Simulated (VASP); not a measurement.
These are PBE GGA, VASP's PBE PAW potentials (set 64) (plane waves; VASP) values and carry that method's errors.

Input for VASP

File KPOINTS:
```
kpoints
0
gamma
7 7 2
0 0 0
```

### POSCAR
```
MoSe2
1
    3.3229224368    -0.0000000000    -0.0000000000
   -1.6614612184     2.8777356785     0.0000000000
   -0.0000000000     0.0000000000    14.7287538546
Mo Se
2 4
Direct
  0.6666670000   0.3333330000   0.7500000000
  0.3333330000   0.6666670000   0.2500000000
  0.6666670000   0.3333330000   0.3634014027
  0.3333330000   0.6666670000   0.8634014027
  0.3333330000   0.6666670000   0.6365985973
  0.6666670000   0.3333330000   0.1365985973
```

### INCAR
```
ALGO=Normal
EDIFF=1E-6
EDIFFG=-0.02
ENCUT=480
GGA=PE
IBRION=2
ISIF=3
ISMEAR=0
LASPH=.True.
LCHARG=.False.
LMAXMIX=4
LREAL=.False.
LWAVE=.False.
NELM=100
NSW=60
PREC=Accurate
SIGMA=0.05
SYSTEM=MoSe2
```

POTCAR, in this order: Mo_sv Se (PBE.64 set). Program: vasp_std.

What VASP printed:

OSZICAR:
```
       N       E                     dE             d eps       ncg     rms          rms(c)
DAV:   1     0.420059916365E+03    0.42006E+03   -0.27543E+04  1144   0.143E+03
DAV:   2    -0.165879323989E+02   -0.43665E+03   -0.42776E+03  1238   0.361E+02
DAV:   3    -0.414283891629E+02   -0.24840E+02   -0.24635E+02  1268   0.733E+01
DAV:   4    -0.420539749731E+02   -0.62559E+00   -0.62344E+00  1236   0.112E+01
DAV:   5    -0.420706458040E+02   -0.16671E-01   -0.16664E-01  1358   0.165E+00    0.241E+01
DAV:   6    -0.408157202691E+02    0.12549E+01   -0.18391E+01  1095   0.214E+01    0.744E+00
DAV:   7    -0.403437665272E+02    0.47195E+00   -0.11177E+01  1104   0.150E+01    0.662E+00
DAV:   8    -0.399843605774E+02    0.35941E+00   -0.15344E+00  1262   0.641E+00    0.160E+00
DAV:   9    -0.399863601481E+02   -0.19996E-02   -0.17202E-01  1332   0.194E+00    0.934E-01
DAV:  10    -0.399815216567E+02    0.48385E-02   -0.35719E-02  1304   0.104E+00    0.143E-01
DAV:  11    -0.399819250536E+02   -0.40340E-03   -0.11110E-03  1211   0.194E-01    0.539E-02
DAV:  12    -0.399819975955E+02   -0.72542E-04   -0.43632E-04  1271   0.116E-01    0.230E-02
DAV:  13    -0.399820325719E+02   -0.34976E-04   -0.53060E-05  1067   0.349E-02    0.105E-02
DAV:  14    -0.399820367542E+02   -0.41823E-05   -0.14488E-05  1200   0.189E-02    0.325E-03
DAV:  15    -0.399820373010E+02   -0.54679E-06   -0.92690E-07   866   0.489E-03
   1 F= -.39982037E+02 E0= -.39982037E+02  d E =-.399820E+02
```

OUTCAR:
```
------------------------ aborting loop because EDIFF is reached ----------------------------------------
  FORCE on cell =-STRESS in cart. coord.  units (eV):
  Direction    XX          YY          ZZ          XY          YZ          ZX
  --------------------------------------------------------------------------------------
  Total       -0.0248060     -0.0248060      0.0238098      0.0000000      0.0000000     -0.0000000
  in kB       -0.2821821     -0.2821822      0.2708505      0.0000000      0.0000000     -0.0000000
  external PRESSURE =      -0.0978380 kB  Pullay stress =       0.0000000 kB
  volume of cell :      140.84
      direct lattice vectors                 reciprocal lattice vectors
     3.322922437  0.000000000  0.000000000     0.300939916  0.173747716  0.000000000
    -1.661461218  2.877735679  0.000000000     0.000000000  0.347495431  0.000000000
     0.000000000  0.000000000 14.728753855     0.000000000  0.000000000  0.067894406
  FREE ENERGIE OF THE ION-ELECTRON SYSTEM (eV)
  ---------------------------------------------------
  free  energy   TOTEN  =       -39.9820373010 eV

  energy  without entropy=      -39.9820373010  energy(sigma->0) =      -39.98203730

 reached required accuracy - stopping structural energy minimisation
```
(Selected blocks of OUTCAR.)

Without a dispersion term in the relaxation, distances and binding between the weakly bound layers, chains or molecules are unreliable, and so is what depends on them.

The compound is MoSe2 in the 2H layered structure. It was relaxed first, which changed the volume by +16 %. The start is the result of an earlier pass.
